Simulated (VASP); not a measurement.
Set up this calculation in VASP 6.6.1, as the native input.

```yaml
Task: single point
Functional: vdW-DF2
Potentials_or_basis: VASP PAW PBE potentials, release 64 (Cu, C)
Cutoff: 520 eV
k_mesh: 12 × 12 × 1
Occupations: fermi-dirac, width 0.05 eV
Spin: no spin polarisation
Further_INCAR_settings: ALGO = Fast; EDIFF = 1e-06; NBANDS = 40
```

The structure of Cu5C2 lies in POSCAR:

```
Cu5C2
1.0
    2.5560000000      0.0000000000      0.0000000000
   -1.2780000000      2.2135609321      0.0000000000
    0.0000000000      0.0000000000     24.5980000000
Cu C
5 2
Direct
    0.0000000000      0.0000000000      0.2642491259
    0.3333333333      0.6666666667      0.3490934222
    0.6666666667      0.3333333333      0.4339377185
    0.0000000000      0.0000000000      0.5187820148
    0.3333333333      0.6666666667      0.6036263111
    0.3333333333      0.6666666667      0.7357508741
    0.6666666667      0.3333333333      0.7357508741
```

The cell was built by a generator and needn't be a form met in nature.

One way to write it, as run:

INCAR

```
SYSTEM = Cu5C2
  PREC = Accurate
  ENCUT = 520
  EDIFF = 1E-6
  ISMEAR = -1
  SIGMA = 0.05
  LREAL = .FALSE.
  LASPH = .TRUE.
  NELM = 80
  ALGO = Fast
  ISIF = 2
  LWAVE = .FALSE.
  LCHARG = .FALSE.
  GGA = ML
  LUSE_VDW = .TRUE.
  AGGAC = 0.0
  ZAB_VDW = -1.8867
  NBANDS = 40
```

KPOINTS

```
regular mesh
0
G
  12 12 1
  0 0 0
```

Potentials or basis: VASP PAW PBE potentials, release 64 (Cu, C).

Launch:

```bash
$ cat potpaw_PBE.64/Cu/POTCAR potpaw_PBE.64/C/POTCAR > POTCAR
$ mpirun -np 1 vasp_std > vasp.out
```

It gave:

```
Largest force          : 0.478 eV/Å
Band gap on the k mesh : none (metal or under the smearing width)
```

Caveat: the PAW data sets were made with another functional, which shifts forces and pressure a little.

Wall time 8.6 min on 1 thread of Intel(R) Xeon(R) Platinum 8259CL CPU @ 2.50GHz (Skylake/Cascade Lake), on a shared host, peak memory 0.69 GiB.
